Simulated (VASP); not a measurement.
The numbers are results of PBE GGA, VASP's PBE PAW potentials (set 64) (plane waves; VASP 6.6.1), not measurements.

A VASP calculation is set up with these files.

### INCAR
```
SYSTEM = MgB2
PREC = Accurate
ENCUT = 520
EDIFF = 1E-6
NELM = 100
ALGO = Normal
LREAL = .FALSE.
LASPH = .TRUE.
ISMEAR = 1
SIGMA = 0.1
GGA = PE
LWAVE = .FALSE.
LCHARG = .FALSE.
ISIF = 2
IBRION = 2
NSW = 40
EDIFFG = -0.01
```

POSCAR:
```
MgB2
1.0
  1.5759000000  -2.7295380000   0.0000000000
  1.5759000000   2.7295380000   0.0000000000
  0.0000000000   0.0000000000   3.5904000000
Mg B
1 2
Direct
  0.0289144227   0.0472325410   0.0000000000
  0.3333330000   0.6666670000   0.5000000000
  0.6666670000   0.3333330000   0.5000000000
```

KPOINTS:
```
Automatic mesh
0
Gamma
8 8 7
0 0 0
```

POTCAR, in this order: Mg B (PBE.64 set). Program: vasp_std.

What VASP printed:

OUTCAR:
```
 ion  position               nearest neighbor table
   1  0.029  0.047  0.000-   2 2.47   2 2.47   3 2.50   3 2.50   3 2.52   3 2.52   2 2.59   2 2.59
                             2 2.61   2 2.61   3 2.65   3 2.65
   2  0.333  0.667  0.500-   3 1.82   3 1.82   3 1.82   1 2.47   1 2.47   1 2.59   1 2.59   1 2.61
                             1 2.61
   3  0.667  0.333  0.500-   2 1.82   2 1.82   2 1.82   1 2.50   1 2.50   1 2.52   1 2.52   1 2.65
                             1 2.65
  LATTYP: Found a hexagonal cell.
 ALAT       =     3.1517992486
 C/A-ratio  =     1.1391588476
 Subroutine PRICEL returns:
 Original cell was already a primitive cell.
 Subroutine GETGRP returns: Found  2 space group operations
The static configuration has the point symmetry C_1h.
The dynamic configuration has the point symmetry C_1h.
 Subroutine INISYM returns: Found  2 space group operations
 Subroutine IBZKPT returns following result:
 Found    136 irreducible k-points:

 Following reciprocal coordinates:
            Coordinates               Weight
  0.000000  0.000000  0.000000      1.000000
  0.125000  0.000000  0.000000      2.000000
  0.000000  0.125000  0.000000      2.000000
 -0.125000  0.125000  0.000000      2.000000
  0.250000  0.000000  0.000000      2.000000
  0.000000  0.250000  0.000000      2.000000
 -0.250000  0.250000  0.000000      2.000000
  0.375000  0.000000  0.000000      2.000000
  0.000000  0.375000  0.000000      2.000000
 -0.375000  0.375000  0.000000      2.000000
  0.500000  0.000000  0.000000      1.000000
  0.000000  0.500000  0.000000      1.000000
  0.500000  0.500000  0.000000      1.000000
  0.125000  0.125000  0.000000      2.000000
 -0.125000  0.250000  0.000000      2.000000
 -0.250000  0.125000  0.000000      2.000000
  0.250000  0.125000  0.000000      2.000000
 -0.125000  0.375000  0.000000      2.000000
 -0.375000  0.250000  0.000000      2.000000
 -0.250000  0.375000  0.000000      2.000000
  0.125000  0.250000  0.000000      2.000000
  0.375000 -0.125000  0.000000      2.000000
  0.375000  0.125000  0.000000      2.000000
 -0.125000  0.500000  0.000000      2.000000
  0.500000  0.375000  0.000000      2.000000
 -0.375000  0.500000  0.000000      2.000000
  0.125000  0.375000  0.000000      2.000000
  0.500000 -0.125000  0.000000      2.000000
  0.250000  0.250000  0.000000      2.000000
 -0.250000  0.500000  0.000000      2.000000
  0.500000  0.250000  0.000000      2.000000
  0.375000  0.250000  0.000000      2.000000
 -0.250000 -0.375000  0.000000      2.000000
  0.375000  0.375000  0.000000      2.000000
  0.000000  0.000000  0.142857      2.000000
  0.125000  0.000000  0.142857      4.000000
  0.000000  0.125000  0.142857      4.000000
 -0.125000  0.125000  0.142857      4.000000
  0.250000  0.000000  0.142857      4.000000
  0.000000  0.250000  0.142857      4.000000
   k-points           NKPTS =    136   k-points in BZ     NKDIM =    136   number of bands    NBANDS=      8
   number of dos      NEDOS =    301   number of ions     NIONS =      3
   total plane-waves  NPLWV =  16128
   dimension x,y,z NGX =    24 NGY =   24 NGZ =   28
   dimension x,y,z NGXF=    48 NGYF=   48 NGZF=   56
   ions per type =               1   2
   PREC   = accura    normal or accurate (medium, high low for compatibility)
   ISTART =      0    job   : 0-new  1-cont  2-samecut
   ICHARG =      2    charge: 1-file 2-atom 10-const
   ISPIN  =      1    spin polarized calculation?
   LNONCOLLINEAR =      F non collinear calculations
   LSORBIT =      F    spin-orbit coupling
   INIWAV =      1    electr: 0-lowe 1-rand  2-diag
   ENCUT  =  520.0 eV  38.22 Ry    6.18 a.u.   5.86  5.86  6.68*2*pi/ulx,y,z
...
```

**OSZICAR**
```
       N       E                     dE             d eps       ncg     rms          rms(c)
DAV:   1     0.467241110301E+01    0.46724E+01   -0.38079E+03  2360   0.831E+02
DAV:   2    -0.164773496441E+02   -0.21150E+02   -0.20333E+02  3208   0.105E+02
DAV:   3    -0.167645333938E+02   -0.28718E+00   -0.28662E+00  2712   0.148E+01
DAV:   4    -0.167650850876E+02   -0.55169E-03   -0.55160E-03  3440   0.592E-01
DAV:   5    -0.167650854604E+02   -0.37282E-06   -0.37348E-06  2664   0.100E-02    0.495E+00
DAV:   6    -0.154581442252E+02    0.13069E+01   -0.22398E+00  2448   0.800E+00    0.236E+00
DAV:   7    -0.152240237763E+02    0.23412E+00   -0.10740E+00  2832   0.543E+00    0.704E-01
DAV:   8    -0.152243844460E+02   -0.36067E-03   -0.44809E-02  2416   0.156E+00    0.274E-01
DAV:   9    -0.152207586476E+02    0.36258E-02   -0.11925E-02  2648   0.588E-01    0.462E-02
DAV:  10    -0.152207657359E+02   -0.70883E-05   -0.29015E-04  3312   0.130E-01    0.185E-02
DAV:  11    -0.152207653791E+02    0.35681E-06   -0.17060E-05  2472   0.281E-02    0.268E-03
DAV:  12    -0.152207651236E+02    0.25549E-06   -0.25008E-06  2560   0.915E-03
   1 F= -.15220765E+02 E0= -.15220626E+02  d E =-.152208E+02
       N       E                     dE             d eps       ncg     rms          rms(c)
DAV:   1    -0.152362069000E+02   -0.15442E-01   -0.26884E-01  2280   0.446E+00    0.891E-02
DAV:   2    -0.152361732350E+02    0.33665E-04   -0.18681E-03  3208   0.388E-01    0.533E-02
DAV:   3    -0.152361040427E+02    0.69192E-04   -0.25468E-04  2720   0.102E-01    0.803E-03
DAV:   4    -0.152361049081E+02   -0.86533E-06   -0.97878E-06  2872   0.280E-02
   2 F= -.15236105E+02 E0= -.15235976E+02  d E =-.153398E-01
       N       E                     dE             d eps       ncg     rms          rms(c)
DAV:   1    -0.152533937614E+02   -0.17290E-01   -0.17892E+00  2312   0.115E+01    0.226E-01
DAV:   2    -0.152532394494E+02    0.15431E-03   -0.12357E-02  3200   0.998E-01    0.136E-01
DAV:   3    -0.152527957875E+02    0.44366E-03   -0.16238E-03  2744   0.258E-01    0.204E-02
DAV:   4    -0.152528023638E+02   -0.65763E-05   -0.62159E-05  2904   0.702E-02    0.115E-02
DAV:   5    -0.152528027234E+02   -0.35962E-06   -0.39870E-06  3216   0.161E-02
   3 F= -.15252803E+02 E0= -.15252664E+02  d E =-.320376E-01
       N       E                     dE             d eps       ncg     rms          rms(c)
DAV:   1    -0.152527983229E+02    0.40409E-05   -0.13619E-03  2472   0.318E-01    0.624E-03
DAV:   2    -0.152527982538E+02    0.69133E-07   -0.84871E-06  3144   0.262E-02
   4 F= -.15252798E+02 E0= -.15252658E+02  d E =-.320331E-01
       N       E                     dE             d eps       ncg     rms          rms(c)
DAV:   1    -0.152530584061E+02   -0.26008E-03   -0.22520E-02  2240   0.122E+00    0.536E-02
DAV:   2    -0.152529872986E+02    0.71108E-04   -0.24376E-04  3240   0.132E-01    0.275E-02
DAV:   3    -0.152529645954E+02    0.22703E-04   -0.91682E-05  2920   0.642E-02    0.301E-03
DAV:   4    -0.152529647820E+02   -0.18664E-06   -0.38552E-06  2560   0.173E-02
   5 F= -.15252965E+02 E0= -.15252847E+02  d E =-.166528E-03
       N       E                     dE             d eps       ncg     rms          rms(c)
DAV:   1    -0.152529798529E+02   -0.15257E-04   -0.15164E-03  2264   0.316E-01    0.144E-02
DAV:   2    -0.152529747389E+02    0.51139E-05   -0.16672E-05  3224   0.344E-02    0.737E-03
DAV:   3    -0.152529731328E+02    0.16061E-05   -0.64292E-06  2792   0.170E-02    0.823E-04
DAV:   4    -0.152529731475E+02   -0.14654E-07   -0.27749E-07  1328   0.467E-03
   6 F= -.15252973E+02 E0= -.15252857E+02  d E =-.174894E-03
```

File OUTCAR:
```
------------------------ aborting loop because EDIFF is reached ----------------------------------------
  FORCE on cell =-STRESS in cart. coord.  units (eV):
  Direction    XX          YY          ZZ          XY          YZ          ZX
  --------------------------------------------------------------------------------------
  Total       -1.9661590     -1.9684304     -1.4896745     -0.0002767      0.0000000      0.0000000
  in kB     -101.9855384   -102.1033542    -77.2700726     -0.0143549      0.0000000      0.0000000
  external PRESSURE =     -93.7863218 kB  Pullay stress =       0.0000000 kB
  volume of cell :       30.89
      direct lattice vectors                 reciprocal lattice vectors
     1.575900000 -2.729538000  0.000000000     0.317279015 -0.183181183  0.000000000
     1.575900000  2.729538000  0.000000000     0.317279015  0.183181183  0.000000000
     0.000000000  0.000000000  3.590400000     0.000000000  0.000000000  0.278520499
 POSITION                                       TOTAL-FORCE (eV/Angst)
 -----------------------------------------------------------------------------------
      0.03869      0.01612      0.00000         0.007515      0.003142      0.000000
      1.61643      0.92739      1.79520        -0.002506     -0.006790      0.000000
      1.61669     -0.89351      1.79520        -0.005009      0.003649      0.000000
 -----------------------------------------------------------------------------------
    total drift:                                0.000009      0.000001     -0.000000
  FREE ENERGIE OF THE ION-ELECTRON SYSTEM (eV)
  ---------------------------------------------------
  free  energy   TOTEN  =       -15.2529731475 eV

  energy  without entropy=      -15.2526256171  energy(sigma->0) =      -15.25285730

 reached required accuracy - stopping structural energy minimisation
```
(Selected blocks of OUTCAR.)

### CONTCAR
```
MgB2
   1.00000000000000
     1.5759000000000001   -2.7295379999999998    0.0000000000000000
     1.5759000000000001    2.7295379999999998    0.0000000000000000
     0.0000000000000000    0.0000000000000000    3.5903999999999998
  Mg              B
     1     2
Direct
     0.0093214788284567    0.0152266347125345    0.0000000000000000
     0.3429777879736914    0.6827386480330283    0.5000000000000000
     0.6766151558978499    0.3492672582544368    0.5000000000000000
```

The compound is MgB2 in the AlB2 type structure. In the starting cell atoms are displaced from their ideal sites. This run relaxes the ions in a fixed cell. Symmetry was kept, so distortions that lower it aren't found.
